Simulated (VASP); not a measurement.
# The low-index faces of La, part 5 of 5

Aim: compare the low-index faces of La at one level of theory.

VASP 6.6.1; PBEsol; plane waves and PAW (La).

So far. Step 5 (Potential and states of the slab, 8 atoms, face …): The vacuum level lies 3.30 eV above the Fermi level at the upper face; both faces agree, as the slab has next to no dipole. Step 6 (Relaxing the slab, 12 atoms, face La(10-10)): The run ended after 8 ionic steps, 0.022 eV below its first step, once the forces on the free atoms met EDIFFG = -0.03.

## 7. Vacuum level and density of states, 12 atoms, face La(10-10)

INCAR

```
SYSTEM = La
PREC = Normal
ENCUT = 320
EDIFF = 1E-06
NELM = 120
ISMEAR = 1
SIGMA = 0.15
LREAL = .FALSE.
ALGO = Fast
GGA = PS
NBANDS = 81
LASPH = .TRUE.
LORBIT = 11
LWAVE = .FALSE.
LCHARG = .TRUE.
KPAR = 4
IDIPOL = 3
LDIPOL = .TRUE.
DIPOL = 0.5 0.5 0.5
LVHAR = .TRUE.
LVACPOTAV = .TRUE.
NEDOS = 1500
```

POSCAR

```
La
1.0
    3.6611282867      0.0000000000      0.0000000000
    0.0000000000      5.9545621869      0.0000000000
    0.0000000000      0.0000000000     31.9100272149
La
12
Direct
    0.0000000000      0.0000000000      0.2365059306
    0.5000000000      0.0000000000      0.3329627525
    0.5000000000      0.5000000000      0.2692237121
    0.0000000000      0.0000000000      0.4340370641
    0.0000000000      0.5000000000      0.3663233797
    0.5000000000      0.0000000000      0.5333961386
    0.5000000000      0.5000000000      0.4666038614
    0.0000000000      0.0000000000      0.6336766203
    0.0000000000      0.5000000000      0.5659629359
    0.5000000000      0.0000000000      0.7307762879
    0.5000000000      0.5000000000      0.6670372475
    0.0000000000      0.5000000000      0.7634940694
```

KPOINTS

```
Automatic mesh
0
Gamma
8 5 1
0 0 0
```

The projector-augmented-wave data sets are La (PBE family, release 64).

Run with:

```
> mpirun -np 4 vasp_std
```

The log of the run:

```text
[... set-up lines as in an earlier step ...]
 entering main loop
       N       E                     dE             d eps       ncg     rms          rms(c)
DAV:   1     0.191627790377E+04    0.19163E+04   -0.34541E+04  2550   0.140E+03
DAV:   2     0.645474445275E+03   -0.12708E+04   -0.12392E+04  3310   0.433E+02
DAV:   3     0.600626406520E+02   -0.58541E+03   -0.57913E+03  3830   0.317E+02
DAV:   4    -0.454324268494E+02   -0.10550E+03   -0.10231E+03  4352   0.132E+02
DAV:   5    -0.628939391483E+02   -0.17462E+02   -0.16862E+02  4820   0.634E+01    0.113E+01
RMM:   6    -0.726838103975E+02   -0.97899E+01   -0.10098E+02  3884   0.639E+01    0.124E+01
RMM:   7    -0.576384976673E+02    0.15045E+02   -0.33763E+01  3505   0.318E+01    0.659E+00
RMM:   8    -0.577283709497E+02   -0.89873E-01   -0.26416E+01  4316   0.153E+01    0.414E+00
RMM:   9    -0.590123800589E+02   -0.12840E+01   -0.21179E+01  4377   0.945E+00    0.203E+00
RMM:  10    -0.597442494892E+02   -0.73187E+00   -0.11172E+01  4323   0.818E+00    0.158E+00
RMM:  11    -0.603746015102E+02   -0.63035E+00   -0.60655E+00  4329   0.521E+00    0.133E+00
RMM:  12    -0.605013790058E+02   -0.12678E+00   -0.35158E+00  4382   0.377E+00    0.108E+00
RMM:  13    -0.606840526054E+02   -0.18267E+00   -0.21931E+00  4511   0.256E+00    0.108E+00
RMM:  14    -0.606994831595E+02   -0.15431E-01   -0.13832E+00  4335   0.275E+00    0.670E-01
RMM:  15    -0.608356406541E+02   -0.13616E+00   -0.12843E+00  4329   0.231E+00    0.527E-01
RMM:  16    -0.608666248402E+02   -0.30984E-01   -0.61855E-01  4329   0.169E+00    0.337E-01
RMM:  17    -0.609718031301E+02   -0.10518E+00   -0.74138E-01  4335   0.147E+00    0.462E-01
RMM:  18    -0.609912274796E+02   -0.19424E-01   -0.41655E-01  4505   0.104E+00    0.267E-01
RMM:  19    -0.610428884866E+02   -0.51661E-01   -0.59481E-01  4330   0.119E+00    0.228E-01
RMM:  20    -0.610680868272E+02   -0.25198E-01   -0.31179E-01  4328   0.919E-01    0.114E-01
RMM:  21    -0.611032754575E+02   -0.35189E-01   -0.36341E-01  4376   0.747E-01    0.872E-02
RMM:  22    -0.611271602637E+02   -0.23885E-01   -0.22877E-01  4495   0.670E-01    0.980E-02
RMM:  23    -0.611499259572E+02   -0.22766E-01   -0.24886E-01  4340   0.679E-01    0.112E-01
RMM:  24    -0.611663360216E+02   -0.16410E-01   -0.16591E-01  4557   0.532E-01    0.107E-01
RMM:  25    -0.611838754147E+02   -0.17539E-01   -0.17724E-01  4712   0.466E-01    0.150E-01
RMM:  26    -0.611964953276E+02   -0.12620E-01   -0.12581E-01  4393   0.435E-01    0.176E-01
RMM:  27    -0.612102997527E+02   -0.13804E-01   -0.13438E-01  4173   0.390E-01    0.233E-01
RMM:  28    -0.612199362493E+02   -0.96365E-02   -0.96482E-02  4143   0.363E-01    0.294E-01
RMM:  29    -0.612295604414E+02   -0.96242E-02   -0.10032E-01  3743   0.334E-01    0.287E-01
RMM:  30    -0.612371297839E+02   -0.75693E-02   -0.73984E-02  3405   0.309E-01    0.337E-01
RMM:  31    -0.612443353962E+02   -0.72056E-02   -0.75408E-02  3329   0.285E-01    0.339E-01
RMM:  32    -0.612497606265E+02   -0.54252E-02   -0.56422E-02  3204   0.267E-01    0.350E-01
RMM:  33    -0.612553288483E+02   -0.55682E-02   -0.56939E-02  2980   0.247E-01    0.370E-01
RMM:  34    -0.612593855105E+02   -0.40567E-02   -0.43251E-02  3770   0.237E-01    0.368E-01
RMM:  35    -0.612635458388E+02   -0.41603E-02   -0.43285E-02  3892   0.219E-01    0.372E-01
RMM:  36    -0.612670786741E+02   -0.35328E-02   -0.33687E-02  3940   0.207E-01    0.386E-01
RMM:  37    -0.612711881185E+02   -0.41094E-02   -0.34287E-02  4545   0.205E-01    0.443E-01
RMM:  38    -0.612730186391E+02   -0.18305E-02   -0.25916E-02  4034   0.188E-01    0.404E-01
RMM:  39    -0.612746407642E+02   -0.16221E-02   -0.26065E-02  4627   0.197E-01    0.354E-01
RMM:  40    -0.612756301629E+02   -0.98940E-03   -0.19996E-02  4678   0.186E-01    0.306E-01
RMM:  41    -0.612774683746E+02   -0.18382E-02   -0.19291E-02  3535   0.146E-01    0.315E-01
RMM:  42    -0.612785911390E+02   -0.11228E-02   -0.15599E-02  4233   0.153E-01    0.291E-01
RMM:  43    -0.612787950316E+02   -0.20389E-03   -0.16722E-02  4847   0.196E-01    0.208E-01
RMM:  44    -0.612797565112E+02   -0.96148E-03   -0.11808E-02  4533   0.138E-01    0.210E-01
WARNING in EDDRMM: call to ZHEGV failed, returncode =   8  4     49
RMM:  45    -0.612808759662E+02   -0.11195E-02   -0.11498E-02  3527   0.117E-01    0.247E-01
RMM:  46    -0.612817950522E+02   -0.91909E-03   -0.87680E-03  3818   0.119E-01    0.298E-01
RMM:  47    -0.612826617632E+02   -0.86671E-03   -0.87862E-03  2961   0.102E-01    0.312E-01
RMM:  48    -0.612833270187E+02   -0.66526E-03   -0.68244E-03  2815   0.971E-02    0.321E-01
RMM:  49    -0.612839087341E+02   -0.58172E-03   -0.69323E-03  2955   0.922E-02    0.305E-01
RMM:  50    -0.612844262304E+02   -0.51750E-03   -0.53227E-03  2760   0.830E-02    0.311E-01
RMM:  51    -0.612847963549E+02   -0.37012E-03   -0.54132E-03  3029   0.825E-02    0.306E-01
RMM:  52    -0.612852042348E+02   -0.40788E-03   -0.41825E-03  2851   0.774E-02    0.310E-01
RMM:  53    -0.612856053907E+02   -0.40116E-03   -0.48335E-03  4783   0.106E-01    0.262E-01
RMM:  54    -0.612860315261E+02   -0.42614E-03   -0.38343E-03  4431   0.952E-02    0.209E-01
RMM:  55    -0.612864173263E+02   -0.38580E-03   -0.35706E-03  3782   0.810E-02    0.181E-01
RMM:  56    -0.612867607194E+02   -0.34339E-03   -0.30525E-03  4478   0.851E-02    0.144E-01
RMM:  57    -0.612870172913E+02   -0.25657E-03   -0.26376E-03  3074   0.638E-02    0.144E-01
RMM:  58    -0.612872321493E+02   -0.21486E-03   -0.22710E-03  2861   0.619E-02    0.151E-01
RMM:  59    -0.612874236066E+02   -0.19146E-03   -0.20019E-03  2832   0.569E-02    0.148E-01
RMM:  60    -0.612875919796E+02   -0.16837E-03   -0.17761E-03  3886   0.599E-02    0.140E-01
RMM:  61    -0.612877856533E+02   -0.19367E-03   -0.17227E-03  4540   0.679E-02    0.135E-01
RMM:  62    -0.612879548855E+02   -0.16923E-03   -0.14643E-03  3530   0.565E-02    0.113E-01
RMM:  63    -0.612880834258E+02   -0.12854E-03   -0.13064E-03  2872   0.507E-02    0.108E-01
RMM:  64    -0.612881893877E+02   -0.10596E-03   -0.11176E-03  2702   0.448E-02    0.112E-01
RMM:  65    -0.612882906456E+02   -0.10126E-03   -0.10301E-03  2688   0.424E-02    0.115E-01
WARNING in EDDRMM: call to ZHEGV failed, returncode =   6  3     57
RMM:  66    -0.612883426663E+02   -0.52021E-04   -0.86629E-04  3134   0.471E-02    0.143E-01
RMM:  67    -0.612884301900E+02   -0.87524E-04   -0.85507E-04  3580   0.432E-02    0.121E-01
WARNING in EDDRMM: call to ZHEGV failed, returncode =   8  4     12
RMM:  68    -0.612885437451E+02   -0.11356E-03   -0.83762E-04  4061   0.528E-02    0.922E-02
RMM:  69    -0.612886139340E+02   -0.70189E-04   -0.65516E-04  3224   0.366E-02    0.843E-02
RMM:  70    -0.612886728617E+02   -0.58928E-04   -0.60471E-04  2780   0.367E-02    0.808E-02
RMM:  71    -0.612887245321E+02   -0.51670E-04   -0.51503E-04  2663   0.319E-02    0.815E-02
RMM:  72    -0.612887731151E+02   -0.48583E-04   -0.48756E-04  3041   0.364E-02    0.699E-02
WARNING in EDDRMM: call to ZHEGV failed, returncode =   8  4      7
RMM:  73    -0.612888290390E+02   -0.55924E-04   -0.49451E-04  4403   0.469E-02    0.427E-02
RMM:  74    -0.612888818005E+02   -0.52761E-04   -0.42496E-04  3234   0.390E-02    0.206E-02
RMM:  75    -0.612889194458E+02   -0.37645E-04   -0.38514E-04  3384   0.390E-02    0.557E-03
RMM:  76    -0.612889480773E+02   -0.28632E-04   -0.34523E-04  3523   0.350E-02    0.263E-03
RMM:  77    -0.612889768155E+02   -0.28738E-04   -0.29433E-04  2886   0.294E-02    0.530E-03
RMM:  78    -0.612890002243E+02   -0.23409E-04   -0.25830E-04  2654   0.285E-02    0.300E-03
RMM:  79    -0.612890210723E+02   -0.20848E-04   -0.22922E-04  2642   0.246E-02    0.337E-03
RMM:  80    -0.612890399373E+02   -0.18865E-04   -0.20393E-04  2615   0.236E-02    0.335E-03
RMM:  81    -0.612890579202E+02   -0.17983E-04   -0.18828E-04  2610   0.227E-02    0.321E-03
RMM:  82    -0.612890725849E+02   -0.14665E-04   -0.16162E-04  2604   0.229E-02    0.306E-03
RMM:  83    -0.612890856247E+02   -0.13040E-04   -0.14794E-04  2586   0.208E-02    0.272E-03
RMM:  84    -0.612890977835E+02   -0.12159E-04   -0.13275E-04  2581   0.209E-02    0.224E-03
RMM:  85    -0.612891088052E+02   -0.11022E-04   -0.12152E-04  2527   0.205E-02    0.234E-03
WARNING in EDDRMM: call to ZHEGV failed, returncode =   8  4     50
RMM:  86    -0.612891183350E+02   -0.95298E-05   -0.10677E-04  2550   0.207E-02    0.314E-03
RMM:  87    -0.612891269571E+02   -0.86222E-05   -0.98401E-05  2504   0.204E-02    0.392E-03
RMM:  88    -0.612891347664E+02   -0.78093E-05   -0.87259E-05  2477   0.213E-02    0.424E-03
RMM:  89    -0.612891421562E+02   -0.73898E-05   -0.83865E-05  2474   0.213E-02    0.511E-03
RMM:  90    -0.612891482956E+02   -0.61394E-05   -0.70229E-05  2447   0.216E-02    0.564E-03
WARNING in EDDRMM: call to ZHEGV failed, returncode =   6  3     57
RMM:  91    -0.612891530907E+02   -0.47951E-05   -0.66900E-05  2392   0.223E-02    0.967E-03
RMM:  92    -0.612891584189E+02   -0.53282E-05   -0.58748E-05  2401   0.235E-02    0.947E-03
RMM:  93    -0.612891637072E+02   -0.52882E-05   -0.56580E-05  2383   0.222E-02    0.893E-03
RMM:  94    -0.612891681332E+02   -0.44260E-05   -0.48319E-05  2360   0.212E-02    0.851E-03
RMM:  95    -0.612891722632E+02   -0.41301E-05   -0.46294E-05  2318   0.187E-02    0.847E-03
RMM:  96    -0.612891756829E+02   -0.34196E-05   -0.40194E-05  2303   0.176E-02    0.868E-03
RMM:  97    -0.612891790688E+02   -0.33859E-05   -0.38683E-05  2288   0.160E-02    0.897E-03
RMM:  98    -0.612891818804E+02   -0.28117E-05   -0.33347E-05  2226   0.143E-02    0.895E-03
RMM:  99    -0.612891846181E+02   -0.27377E-05   -0.32267E-05  2222   0.132E-02    0.921E-03
RMM: 100    -0.612891870292E+02   -0.24110E-05   -0.28961E-05  2190   0.127E-02    0.944E-03
RMM: 101    -0.612891894479E+02   -0.24188E-05   -0.26485E-05  2216   0.124E-02    0.742E-03
WARNING in EDDRMM: call to ZHEGV failed, returncode =   8  4     50
RMM: 102    -0.612891915528E+02   -0.21049E-05   -0.25639E-05  2161   0.123E-02    0.761E-03
RMM: 103    -0.612891933428E+02   -0.17900E-05   -0.22173E-05  2111   0.115E-02    0.779E-03
RMM: 104    -0.612891950155E+02   -0.16727E-05   -0.20975E-05  2105   0.120E-02    0.812E-03
RMM: 105    -0.612891965708E+02   -0.15553E-05   -0.19373E-05  2070   0.118E-02    0.829E-03
WARNING in EDDRMM: call to ZHEGV failed, returncode =   6  3     64
RMM: 106    -0.612891979789E+02   -0.14081E-05   -0.18716E-05  2044   0.120E-02    0.871E-03
RMM: 107    -0.612891992099E+02   -0.12310E-05   -0.16248E-05  1760   0.115E-02    0.897E-03
RMM: 108    -0.612892003332E+02   -0.11232E-05   -0.15204E-05  1774   0.121E-02    0.927E-03
RMM: 109    -0.612892014248E+02   -0.10916E-05   -0.13708E-05  1676   0.121E-02    0.927E-03
RMM: 110    -0.612892023735E+02   -0.94872E-06   -0.12868E-05  1709   0.131E-02    0.951E-03
RMM: 111    -0.612892035309E+02   -0.11574E-05   -0.12187E-05  2048   0.147E-02    0.919E-03
RMM: 112    -0.612892044500E+02   -0.91909E-06   -0.11834E-05  2042   0.169E-02    0.933E-03
RMM: 113    -0.612892052413E+02   -0.79125E-06   -0.11316E-05  1930   0.151E-02    0.939E-03
RMM: 114    -0.612892059271E+02   -0.68583E-06   -0.99680E-06  1990   0.154E-02
 [... a notice as in an earlier step ...]

   1 F= -.61289206E+02 E0= -.61282129E+02  d E =-.212306E-01
```

Run time: 13 min. Hardware: 4 MPI ranks of Intel Xeon Platinum 8559C (Emerald Rapids), shared host; peak memory 1.8 GiB; 51 min of CPU time.

Parts of OUTCAR (step 7):

```text
   NELECT =     132.0000    total number of electrons

 dipolmoment           0.000000      0.000000      0.000000 electrons x Angstroem

 E-fermi :   3.8521

 k-point     1 :       0.0000    0.0000    0.0000
  band No.  band energies     occupation
    ...
     59       2.6645      2.00000
     60       2.6876      2.00000
     61       2.7379      2.00000
     62       3.0522      2.00000
     63       3.5894      2.03272
     64       4.0418     -0.07045
     65       4.1549     -0.01507
     66       4.2760     -0.00048
     67       4.3005     -0.00020
     68       4.3249     -0.00008
    ...

  Total       -1.3855079     -2.5464310     -0.8877560      0.0000000      0.0000000      0.0000000
  in kB       -3.1910062     -5.8647639     -2.0446183      0.0000000      0.0000000      0.0000000
  external PRESSURE =      -3.7001294 kB  Pullay stress =       0.0000000 kB

 POSITION                                       TOTAL-FORCE (eV/Angst)
 -----------------------------------------------------------------------------------
      0.00000      0.00000      7.54691         0.000000      0.000000      0.013184
      1.83056      0.00000     10.62485         0.000000      0.000000      0.014442
      1.83056      2.97728      8.59094         0.000000      0.000000      0.021306
      0.00000      0.00000     13.85013         0.000000      0.000000     -0.003638
      0.00000      2.97728     11.68939         0.000000      0.000000     -0.000436
      1.83056      0.00000     17.02069         0.000000      0.000000      0.029130
      1.83056      2.97728     14.88934         0.000000      0.000000     -0.029130
      0.00000      0.00000     20.22064         0.000000      0.000000      0.000436
      0.00000      2.97728     18.05989         0.000000      0.000000      0.003638
      1.83056      0.00000     23.31909         0.000000      0.000000     -0.021306
      1.83056      2.97728     21.28518         0.000000      0.000000     -0.014442
      0.00000      2.97728     24.36312         0.000000      0.000000     -0.013184
 -----------------------------------------------------------------------------------
    total drift:                                0.000000     -0.000000      0.000000

  FREE ENERGIE OF THE ION-ELECTRON SYSTEM (eV)
  ---------------------------------------------------
  free  energy   TOTEN  =       -61.2892059271 eV

  energy  without entropy=      -61.2679753731  energy(sigma->0) =      -61.28212908

 vacuum level on the upper side and lower side of the slab         6.939         6.939

[... 8 parts as in an earlier step ...]

[... 9 further parts left out ...]
```

This step gave:

| Quantity | Value |
| --- | --- |
| electronic cycles | 114 |
| Fermi energy | 3.852 eV |
| dipole moment | 0, 0, 0 e·Å |
| vacuum levels | 6.939, 6.939 eV |
| work functions of the upper and lower face | 3.087, 3.087 eV |

The planar average of the electrostatic potential oscillates, so the rows of the table below give means over windows of 3.19 Å about each position, cut where the curve ends. Its maxima inside the range that stand out by 2 % of the span (Å: eV): 9.6: -2.09, 12.8: -1.44, 16.0: -1.57, 19.1: -1.44, 22.3: -2.09. Its minima: 8.0: -13.4, 11.2: -12.9, 14.4: -13.3, 17.6: -13.3, 20.7: -12.9, 23.9: -13.4.

Zero at the Fermi level. Table of planar average of the electrostatic potential by height; means over each step:

| height (Å) | planar average of the electrostatic potential (eV) |
| --- | --- |
| 1.59 | 3.09 |
| 4.79 | 2.71 |
| 7.98 | -8.31 |
| 11.17 | -8.38 |
| 14.36 | -8.38 |
| 17.55 | -8.38 |
| 20.73 | -8.38 |
| 23.93 | -8.32 |
| 27.12 | 2.70 |
| 30.31 | 3.09 |

Density of states in the PAW spheres, an atom over height of the layer and energy from the Fermi level.

Ten even steps from '_' (0.00 states/eV) to '@' (1.09 states/eV), each cell a mean:
```
@@**++++++++++++++++**@@
@@%%%%%%@@@@@@@@%%%%%%@@
######****####****######
++++================++++
****####********####****
----++++++++++++++++----
______............______
________________________
________________________
________________________
________________________
________________________
________________________
________________________
________________________
________________________
________________________
________________________
________________________
________________________
________________________
________________________
```
Columns: height of the layer (Å) from 7.5 to 24.4 (not evenly spaced); rows upwards: energy from the Fermi level (eV) from -7.9 to 0.5.

Valence density in the ca plane at fractional y = 0.000, with atoms of La within 0.2 Å of it. It is the smooth field of the valence electrons, not physical close to the nuclei.

Ten even steps from '0' (0.0 e/Å³) to '9' (1.6 e/Å³), each cell a mean:
```
96894100000000014976972000000000000000000000
89962000122210012699841001222100000000000000
34421001478631001244310013687410000000000000
11110013798962000011100026989830000000000000
00000014972883000000000127936941000000000000
00000014885972000000000127968941000000000000
22210002699851000122210014899620000000000000
67641001245321001477621001354210000000000000
99973100011100013899951000111000000000000000
82694100000000015953972000000000000000000000
```
Columns run along c (16.0 Å, from fractional 0.42 to 0.92 of the cell), rows up along a (3.7 Å). Atoms in or near the plane, at fractional coordinates: La at (0.43, 0.00), La at (0.53, 0.50), La at (0.63, 0.00), La at (0.73, 0.50).

The map of layer states is cut here 0.5 eV above the Fermi level, so it leaves out the states above that.

The vacuum level lies 3.09 eV above the Fermi level at the upper face; both faces agree, as the slab has next to no dipole.

The program found no field-free point at its default tolerance, but its printed level agrees with the flat part of the planar average.

On this mesh the fine structure of the density of states is sampling noise, and high empty states may be cut by the number of bands.

## 8. The faces side by side

This step: surfaces of a metal, PBEsol; plane waves and PAW (VASP 6.6.1).

Derived from the runs above.

Symmetric slabs, all atoms free. All faces:

| face | layers | area a surface atom (Å²) | work function (eV) | surface energy as cut (J/m²) | surface energy relaxed (J/m²) | change of the top spacing (%) |
| --- | --- | --- | --- | --- | --- | --- |
| La(0001) | 8 | 11.61 | 3.295 | 0.8495 | 0.8263 | -4.33 |
| La(10-10) | 12 | 21.8 | 3.087 | 0.9055 | 0.8976 | -1.22 |

Each surface energy is the slab's energy less its number of atoms times the bulk energy of -5.3104 eV, over twice the cell's area.

## 9. Outcome

| Property | Result |
| --- | --- |
| La(0001) | 0.83 J/m², 3.30 eV |
| La(10-10) | 0.90 J/m², 3.09 eV |

What this shows: The cheapest face is La(0001) at 0.83 J/m², against 0.90 for La(10-10). The work functions are 3.30 eV for La(0001) and 3.09 eV for La(10-10). The densest face has the highest work function, as the smoothing of the electron density over an open face lowers the surface dipole. The densest face is also the cheapest, since it cuts the fewest bonds an area. The top spacing changes by -4.3 % on La(0001) and -1.2 % on La(10-10). Of the two ends of the prism face, the one with the short outer spacing was run. One thickness was run for each face, and bulk and slab meshes don't match, which leaves some hundredths of a J/m². The cells are 1 × 1 and can't reconstruct. Spin-orbit coupling is left out, which matters for a heavy metal.

[Lines on the potential files, build, host, timing and source positions are cut from VASP's logs without a mark.]

[Logs are printed without paths, hosts, clocks, repeated set-up lines and the standing remarks that a program may print on its own settings, such as how far it seeks lower states.]

[Hosts, paths, dates, database ids (printed as entryN), source tags and the programs' standing remarks are cut or masked in the printed files.]

[Runs that stopped without an error message from VASP are left out.]

[In band tables of VASP the shares of atoms and orbitals are scaled to a sum of 1 inside the atoms' spheres.]
